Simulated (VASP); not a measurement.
Here is the system:

```
CELL_PARAMETERS angstrom
      1.80178    -3.05759     0.00000
      1.80178     3.05759     0.00000
      0.00000     0.00000     5.79451
ATOMIC_POSITIONS crystal
  Hf 0.00000 0.00000 0.00000
  S  0.33333 0.66667 0.25000
  S  0.68920 0.35587 0.75000
```

These are PBE GGA, VASP's PBE PAW potentials (set 64) (plane waves; VASP 6.6.1) values and carry that method's errors. Settings: 400 eV cut-off, 7×7×4 Γ-centred mesh, Gaussian smearing of 0.050 eV, potentials Hf_pv S.

Task: Estimate the energy per atom (σ→0), pressure.

Result: 
| Item | Result |
|---|---|
| energy per atom (σ→0) | -7.602 eV/atom |
| pressure | 5.30 GPa |

Total energies compare only between runs with the same potentials, cut-off and functional.

The compound is HfS2 in the 1T layered structure. The cell was not relaxed at this level, atoms are displaced from their ideal sites.
